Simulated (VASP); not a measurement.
These are vdW-DF-cx, VASP's PBE PAW potentials (set 64) (plane waves; VASP) values and carry that method's errors.

A VASP calculation is set up with these files.

File KPOINTS:
```
Automatic mesh
0
Gamma
8 8 8
0 0 0
```

**INCAR**
```
! general
SYSTEM  =ZnSe
PREC    =Accurate
ENCUT   =520   ! plane-wave cut-off (eV)
LREAL   =.FALSE.
LASPH   =.TRUE.

! electronic loop
EDIFF   =1E-7   ! SCF stop (eV)
NELM    =100
ALGO    =Normal   ! blocked Davidson
LMAXMIX =4

! smearing
ISMEAR  =0
SIGMA   =0.05   ! width (eV)

! functional
GGA     =CX
LUSE_VDW=.TRUE.
AGGAC   =0.0

! ions
ISIF    =2

! output
LWAVE   =.FALSE.
LCHARG  =.FALSE.
```

POSCAR:
```
ZnSe
1
    0.0000000000     2.8030956555     2.8030956555
    2.8030956555     0.0000000000     2.8030956555
    2.8030956555     2.8030956555     0.0000000000
Zn Se
1 1
Direct
  0.0000000000   0.0000000000   0.0000000000
  0.2500000000   0.2500000000   0.2500000000
```

POTCAR, in this order: Zn Se (PBE.64 set). Program: vasp_std.

**Question.** What will the output report for the number of irreducible k-points (NKPTS), largest plane-wave count, number of space-group operations, FFT grid (NGX, NGY, NGZ)?

**Answer.** 
```json
{
 "number of irreducible k-points (NKPTS)": "29",
 "largest_plane_wave_count": "1243",
 "number_of_space_group_operations": "24",
 "FFT grid (NGX, NGY, NGZ)": "30 × 30 × 30"
}
```

The compound is ZnSe in the zinc blende structure. This cell is one point of a volume scan, at 0.97 of the reference volume.
